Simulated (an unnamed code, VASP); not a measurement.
Two plane-wave programs on MnFe4Pt3N (an interface model)

File INCAR:

```
PREC = Accurate
ENCUT = 520
EDIFF = 1E-6
ISMEAR = -1
SIGMA = 0.0693
LREAL = False
LASPH = True
NELM = 100
ALGO = Fast
ISIF = 2
LWAVE = False
LCHARG = False
GGA = PS
NBANDS = 50
```

Contents of KPOINTS:

```
Automatic mesh
0
Gamma
  5 5 2
```

POSCAR

```
MnFe4Pt3N
1.0
    3.8543380000      0.0019870000     -0.0038510000
    0.0019870000      3.8574300000      0.0016910000
   -0.0085100000      0.0037360000      8.5032630000
Fe N Pt Mn
4 1 3 1
Direct
    0.3247380000      0.7572360000      0.1714780000
    0.7851580000      0.7470920000      0.3775720000
    0.3146670000      0.2248610000      0.3761170000
    0.7953830000      0.2366350000      0.1723510000
    0.0597500000      0.4918560000      0.0631390000
    0.8405330000      0.4395250000      0.5994760000
    0.3372080000      0.4244800000      0.8334730000
    0.8273270000      0.9379250000      0.8421780000
    0.3383930000      0.9225790000      0.5998390000
```

Input for the unnamed code:

```yaml
crystal:
  lattice:
    - [3.854338, 0.001987, -0.003851]
    - [0.001987, 3.85743, 0.001691]
    - [-0.00851, 0.003736, 8.503263]
  atoms:
    - { symbol: Fe, position: [0.324738, 0.757236, 0.171478] }
    - { symbol: Fe, position: [0.785158, 0.747092, 0.377572] }
    - { symbol: Fe, position: [0.314667, 0.224861, 0.376117] }
    - { symbol: Fe, position: [0.795383, 0.236635, 0.172351] }
    - { symbol: "N", position: [0.05975, 0.491856, 0.063139] }
    - { symbol: Pt, position: [0.840533, 0.439525, 0.599476] }
    - { symbol: Pt, position: [0.337208, 0.42448, 0.833473] }
    - { symbol: Pt, position: [0.827327, 0.937925, 0.842178] }
    - { symbol: Mn, position: [0.338393, 0.922579, 0.599839] }
kpoints:
  mp_grid: { grid: [5, 5, 2], shift: [0.0, 0.0, 0.0] }
magnetization:
  spin_polarized: false
scf:
  occupations: { method: fermi_dirac, width: 0.0693 }
  lower_state_search: "off"
  max_iter: 200
hamiltonian:
  pseudopotentials: { kind: paw }
  xc: pbesol
basis:
  ecutwfc: 420
  fft_grid_basis: typed
output:
  forces: true
  stress: true
  eigenvalues: true
  bader: true
  populations: true
  elf: true
  write_potential: true
  volumetric_format: npy
  dos:
    e_range: [-12, 8]
    de: 0.05
    projected: { site_lists: { Fe: [Fe], Mn: [Mn], "N": ["N"], Pt: [Pt] } }
checkpoint:
  read: saved_state
```

The cell was built by a generator and needn't be a form met in nature.

Alike in both runs: task single point; functional PBEsol; k mesh 5 × 5 × 2; occupations fermi-dirac, width 0.0693 eV; no spin polarisation.

|  | VASP | unnamed code |
| --- | --- | --- |
| version | VASP 6.6.1 | unnamed code |
| potentials or method | VASP PAW PBE potentials, release 64 (Fe, N, Pt, Mn_pv) | PAW plane waves |
| plane-wave cutoff (eV) | 520 | 420 |
| valence electrons in the cell | 80 | 138 |

```tsv
	VASP	unnamed code	unnamed code less VASP
pressure (GPa)	-22.5	-22.8	-0.37
largest component of the traceless stress (GPa)	6.94	7.05	+0.104
rms of the force components (eV/Å)	0.877	0.858	-0.0192
```

Atom by atom the forces differ by 0.101 eV/Å (rms over components). With one functional, cell and mesh, what is left measures potentials, basis and numerics. The two sets of potentials don't hold the same shells in valence.

Caveats: the k mesh is coarse (spacing up to 0.37 Å⁻¹), so the values aren't converged; so large a pressure means that the cell lies far from this level's equilibrium, or that cutoff or potentials fall short (VASP); the potentials were made for another functional, which shifts forces and pressure (VASP); the run has no spin polarisation. The runs have no spin-orbit coupling, so splittings on Pt are missing. With open d or f shells a metallic result of PBEsol can be an artefact of self-interaction; +U or a hybrid may open a gap.
